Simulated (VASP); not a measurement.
Here is the system:

```yaml
crystal:
  lattice:
    - [5.66746, 0.00000, 0.00000]
    - [2.83373, 4.00750, 0.00000]
    - [0.00000, 0.00000, 19.83433]
  atoms:
    - { symbol: Fe, position: [0.75000, 0.50000, 0.34859], spin: 2.5 }
    - { symbol: Fe, position: [0.25000, 0.50000, 0.34859], spin: 2.5 }
    - { symbol: Fe, position: [0.75000, 0.00000, 0.34859], spin: 2.5 }
    - { symbol: Fe, position: [0.25000, 0.00000, 0.34859], spin: 2.5 }
    - { symbol: Fe, position: [0.00000, 0.00000, 0.44891], spin: 2.5 }
    - { symbol: Fe, position: [0.50000, 0.00000, 0.44891], spin: 2.5 }
    - { symbol: Fe, position: [0.00000, 0.50000, 0.44891], spin: 2.5 }
    - { symbol: Fe, position: [0.50000, 0.50000, 0.44891], spin: 2.5 }
    - { symbol: Fe, position: [0.75000, 0.50000, 0.55109], spin: 2.5 }
    - { symbol: Fe, position: [0.25000, 0.50000, 0.55109], spin: 2.5 }
    - { symbol: Fe, position: [0.75000, 0.00000, 0.55109], spin: 2.5 }
    - { symbol: Fe, position: [0.25000, 0.00000, 0.55109], spin: 2.5 }
    - { symbol: Fe, position: [0.00000, 0.00000, 0.65141], spin: 2.5 }
    - { symbol: Fe, position: [0.50000, 0.00000, 0.65141], spin: 2.5 }
    - { symbol: Fe, position: [0.00000, 0.50000, 0.65141], spin: 2.5 }
    - { symbol: Fe, position: [0.50000, 0.50000, 0.65141], spin: 2.5 }
```

Computed with PBE GGA, VASP's PBE PAW potentials (set 64) (plane waves; VASP). Run with PREC = Normal, 400 eV cut-off, 6×7×1 Γ-centred mesh, first-order Methfessel-Paxton smearing of 0.10 eV, potentials Fe.

Task: Predict the cell moment, energy per atom (σ→0), band gap (on the k-mesh) with the smallest direct gap where there is one.

Result: 
```yaml
band gap (on the k-mesh): none (metal, semimetal or under 0.01 eV)
cell_moment: 39.42 μB
energy per atom (σ→0): -7.808 eV/atom
```

Task: Give the moment on each site (PAW-sphere projection).

Result: 
```csv
site,moment (μB)
Fe1,2.56
Fe2,2.56
Fe3,2.56
Fe4,2.56
Fe5,2.32
Fe6,2.32
Fe7,2.32
Fe8,2.32
Fe9,2.32
Fe10,2.32
Fe11,2.32
Fe12,2.32
Fe13,2.56
Fe14,2.56
Fe15,2.56
Fe16,2.56
```

The cell is a thin slab with vacuum, built from Fe (bcc): (110) face.
